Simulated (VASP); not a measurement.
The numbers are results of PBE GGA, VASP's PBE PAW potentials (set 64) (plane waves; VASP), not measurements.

A VASP calculation is set up with these files.

**POSCAR**
```
Zn
1.0
  1.3300000000  -2.3036280000   0.0000000000
  1.3300000000   2.3036280000   0.0000000000
  0.0000000000   0.0000000000   4.9500000000
Zn
2
Direct
  0.3333330000   0.6666670000   0.2500000000
  0.6666670000   0.3333330000   0.7500000000
```

**INCAR**
```
! general
SYSTEM =Zn
PREC   =Accurate
ENCUT  =520   ! plane-wave cut-off (eV)
LREAL  =.FALSE.   ! projection in real space or not
LASPH  =.TRUE.

! electronic loop
EDIFF  =1E-6   ! SCF stop (eV)
NELM   =100   ! most electronic steps
ALGO   =Normal   ! blocked Davidson
LMAXMIX=4   ! l cut-off of mixed one-centre charges

! smearing
ISMEAR =1
SIGMA  =0.1

! functional
GGA    =PE   ! PBE

! ions
IBRION =2   ! conjugate gradients
NSW    =60   ! most ionic steps
ISIF   =3
EDIFFG =-0.01

! output
LWAVE  =.FALSE.
LCHARG =.FALSE.
```

File KPOINTS:
```
Automatic mesh
0
Gamma
14 14 7
0 0 0
```

POTCAR, in this order: Zn (PBE.64 set). Program: vasp_std.

Output

OSZICAR:
```
       N       E                     dE             d eps       ncg     rms          rms(c)
DAV:   1     0.963441289946E+02    0.96344E+02   -0.12942E+04  3144   0.238E+03
DAV:   2     0.335028911366E+00   -0.96009E+02   -0.94702E+02  3136   0.303E+02
DAV:   3    -0.240727130214E+01   -0.27423E+01   -0.27368E+01  3816   0.627E+01
DAV:   4    -0.241535645875E+01   -0.80852E-02   -0.80848E-02  3712   0.345E+00
DAV:   5    -0.241536879651E+01   -0.12338E-04   -0.12338E-04  3864   0.112E-01    0.404E+00
DAV:   6    -0.221830862614E+01    0.19706E+00   -0.97878E-01  3168   0.220E+01    0.303E+00
DAV:   7    -0.220949312401E+01    0.88155E-02   -0.29538E-02  3888   0.320E+00    0.156E+00
DAV:   8    -0.220512548479E+01    0.43676E-02   -0.18453E-03  4064   0.735E-01    0.470E-02
DAV:   9    -0.220513401233E+01   -0.85275E-05   -0.27156E-04  4344   0.251E-01    0.335E-02
DAV:  10    -0.220513681719E+01   -0.28049E-05   -0.26175E-05  3384   0.723E-02    0.289E-03
DAV:  11    -0.220513664551E+01    0.17168E-06   -0.13876E-07  2096   0.464E-03
   1 F= -.22051366E+01 E0= -.22049396E+01  d E =-.220514E+01
       N       E                     dE             d eps       ncg     rms          rms(c)
DAV:   1    -0.222696964907E+01   -0.21833E-01   -0.37912E-01  3632   0.712E+00    0.914E-01
DAV:   2    -0.221362838335E+01    0.13341E-01   -0.24656E-02  3856   0.332E+00    0.497E-01
DAV:   3    -0.220839989694E+01    0.52285E-02   -0.37035E-03  4024   0.104E+00    0.175E-01
DAV:   4    -0.220787526147E+01    0.52464E-03   -0.12576E-03  4128   0.508E-01    0.369E-02
DAV:   5    -0.220788716078E+01   -0.11899E-04   -0.15693E-04  3544   0.168E-01    0.123E-02
DAV:   6    -0.220788362728E+01    0.35335E-05   -0.16522E-05  3824   0.790E-02    0.212E-03
DAV:   7    -0.220788381827E+01   -0.19099E-06   -0.46906E-07  1824   0.116E-02
   2 F= -.22078838E+01 E0= -.22079813E+01  d E =-.274717E-02
       N       E                     dE             d eps       ncg     rms          rms(c)
DAV:   1    -0.221433731008E+01   -0.64537E-02   -0.11435E-01  3624   0.388E+00    0.501E-01
DAV:   2    -0.221033659467E+01    0.40007E-02   -0.73720E-03  3872   0.182E+00    0.274E-01
DAV:   3    -0.220875416367E+01    0.15824E-02   -0.11217E-03  4088   0.580E-01    0.956E-02
DAV:   4    -0.220859953281E+01    0.15463E-03   -0.37401E-04  4040   0.281E-01    0.200E-02
DAV:   5    -0.220860396870E+01   -0.44359E-05   -0.49431E-05  3536   0.950E-02    0.698E-03
DAV:   6    -0.220860285516E+01    0.11135E-05   -0.51924E-06  3344   0.446E-02    0.119E-03
DAV:   7    -0.220860294931E+01   -0.94152E-07   -0.16459E-07  1672   0.643E-03
   3 F= -.22086029E+01 E0= -.22087268E+01  d E =-.346630E-02
       N       E                     dE             d eps       ncg     rms          rms(c)
DAV:   1    -0.223048235789E+01   -0.21880E-01   -0.45517E-01  3600   0.774E+00    0.998E-01
DAV:   2    -0.221485842356E+01    0.15624E-01   -0.29223E-02  3856   0.362E+00    0.547E-01
DAV:   3    -0.220865587207E+01    0.62026E-02   -0.43203E-03  4048   0.115E+00    0.190E-01
DAV:   4    -0.220804445397E+01    0.61142E-03   -0.14662E-03  4080   0.559E-01    0.394E-02
DAV:   5    -0.220805891382E+01   -0.14460E-04   -0.18872E-04  3504   0.184E-01    0.130E-02
DAV:   6    -0.220805520637E+01    0.37074E-05   -0.18730E-05  3776   0.845E-02    0.242E-03
DAV:   7    -0.220805542484E+01   -0.21847E-06   -0.59447E-07  1712   0.138E-02
   4 F= -.22080554E+01 E0= -.22080600E+01  d E =-.291878E-02
       N       E                     dE             d eps       ncg     rms          rms(c)
DAV:   1    -0.221911559847E+01   -0.11060E-01   -0.21051E-01  3592   0.517E+00    0.678E-01
DAV:   2    -0.221192365102E+01    0.71919E-02   -0.13323E-02  3800   0.245E+00    0.373E-01
DAV:   3    -0.220900363099E+01    0.29200E-02   -0.21180E-03  4064   0.806E-01    0.128E-01
DAV:   4    -0.220871817401E+01    0.28546E-03   -0.69103E-04  4008   0.380E-01    0.274E-02
DAV:   5    -0.220872265916E+01   -0.44852E-05   -0.94132E-05  3560   0.136E-01    0.106E-02
DAV:   6    -0.220872020983E+01    0.24493E-05   -0.12008E-05  3680   0.681E-02    0.157E-03
DAV:   7    -0.220872011084E+01    0.98992E-07   -0.28887E-07  1640   0.904E-03
   5 F= -.22087201E+01 E0= -.22088372E+01  d E =-.358347E-02
       N       E                     dE             d eps       ncg     rms          rms(c)
DAV:   1    -0.224353676800E+01   -0.34817E-01   -0.43079E-01  3296   0.118E+01    0.131E+00
DAV:   2    -0.221434569634E+01    0.29191E-01   -0.12041E-01  3176   0.761E+00    0.476E-01
DAV:   3    -0.221074679481E+01    0.35989E-02   -0.29567E-03  3736   0.955E-01    0.259E-01
DAV:   4    -0.220927004986E+01    0.14767E-02   -0.77369E-04  4816   0.527E-01    0.221E-02
DAV:   5    -0.220927952752E+01   -0.94777E-05   -0.13333E-04  3240   0.137E-01    0.811E-03
DAV:   6    -0.220927866141E+01    0.86611E-06   -0.32628E-06  3112   0.214E-02
   6 F= -.22092787E+01 E0= -.22092904E+01  d E =-.558551E-03
       N       E                     dE             d eps       ncg     rms          rms(c)
DAV:   1    -0.220969510617E+01   -0.41558E-03   -0.51715E-03  3280   0.131E+00    0.143E-01
DAV:   2    -0.220934706352E+01    0.34804E-03   -0.13793E-03  3176   0.809E-01    0.525E-02
DAV:   3    -0.220930285423E+01    0.44209E-04   -0.28906E-05  3648   0.902E-02    0.282E-02
DAV:   4    -0.220928506886E+01    0.17785E-04   -0.87709E-06  4296   0.567E-02    0.221E-03
DAV:   5    -0.220928542364E+01   -0.35478E-06   -0.19960E-06  2216   0.173E-02
   7 F= -.22092854E+01 E0= -.22093164E+01  d E =-.565313E-03
       N       E                     dE             d eps       ncg     rms          rms(c)
DAV:   1    -0.220932414852E+01   -0.39080E-04   -0.49815E-04  3272   0.405E-01    0.445E-02
DAV:   2    -0.220929046102E+01    0.33688E-04   -0.13509E-04  3168   0.253E-01    0.163E-02
DAV:   3    -0.220928654717E+01    0.39139E-05   -0.28027E-06  2536   0.287E-02    0.882E-03
DAV:   4    -0.220928487884E+01    0.16683E-05   -0.80950E-07  2256   0.183E-02    0.520E-04
DAV:   5    -0.220928487989E+01   -0.10477E-08   -0.40891E-07  1536   0.823E-03
   8 F= -.22092849E+01 E0= -.22093100E+01  d E =-.564769E-03
       N       E                     dE             d eps       ncg     rms          rms(c)
DAV:   1    -0.221053050628E+01   -0.12456E-02   -0.18964E-02  3464   0.204E+00    0.238E-01
DAV:   2    -0.220961474769E+01    0.91576E-03   -0.29837E-03  3552   0.118E+00    0.107E-01
DAV:   3    -0.220941148218E+01    0.20327E-03   -0.11953E-04  3592   0.191E-01    0.533E-02
DAV:   4    -0.220934924865E+01    0.62234E-04   -0.68442E-05  4152   0.133E-01    0.716E-03
DAV:   5    -0.220934937937E+01   -0.13072E-06   -0.10891E-05  3416   0.470E-02    0.254E-03
DAV:   6    -0.220934922621E+01    0.15316E-06   -0.96144E-07  1584   0.192E-02
   9 F= -.22093492E+01 E0= -.22094159E+01  d E =-.643463E-04
```

**OUTCAR**
```
------------------------ aborting loop because EDIFF is reached ----------------------------------------
  FORCE on cell =-STRESS in cart. coord.  units (eV):
  Direction    XX          YY          ZZ          XY          YZ          ZX
  --------------------------------------------------------------------------------------
  Total       -0.0056993     -0.0056993      0.0138358      0.0000000     -0.0000000      0.0000000
  in kB       -0.3021037     -0.3021038      0.7334010      0.0000000     -0.0000000      0.0000000
  external PRESSURE =       0.0430645 kB  Pullay stress =       0.0000000 kB
  volume of cell :       30.23
      direct lattice vectors                 reciprocal lattice vectors
     1.339004155 -2.319223662  0.000000000     0.373411836 -0.215589384 -0.000000000
     1.339004155  2.319223662 -0.000000000     0.373411836  0.215589384 -0.000000000
     0.000000000 -0.000000000  4.866527100    -0.000000000  0.000000000  0.205485345
 POSITION                                       TOTAL-FORCE (eV/Angst)
 -----------------------------------------------------------------------------------
      1.33900      0.77308      1.21663         0.000000      0.000000     -0.000000
      1.33900     -0.77308      3.64990        -0.000000     -0.000000      0.000000
 -----------------------------------------------------------------------------------
    total drift:                                0.000000      0.000074      0.000003
  FREE ENERGIE OF THE ION-ELECTRON SYSTEM (eV)
  ---------------------------------------------------
  free  energy   TOTEN  =        -2.2093492262 eV

  energy  without entropy=       -2.2095492263  energy(sigma->0) =       -2.20941589

 reached required accuracy - stopping structural energy minimisation
```
(Selected blocks of OUTCAR.)

**CONTCAR**
```
Zn
   1.00000000000000
     1.3390041547225677   -2.3192236620392372    0.0000000000000000
     1.3390041547225677    2.3192236620392372   -0.0000000000000000
     0.0000000000000000   -0.0000000000000000    4.8665271004109707
  Zn
     2
Direct
     0.3333330000000032    0.6666669999999968    0.2500000000000000
     0.6666669999999968    0.3333330000000032    0.7500000000000000
```

The compound is Zn in the hcp structure. This run relaxes it. Symmetry was kept, so distortions that lower it aren't found. The axial ratio c/a of zinc is soft and sensitive to the k-mesh. Only the 14 × 14 × 7 mesh was used here, so the relaxed a and c aren't shown to be converged, and the shortening of c may come from the mesh.
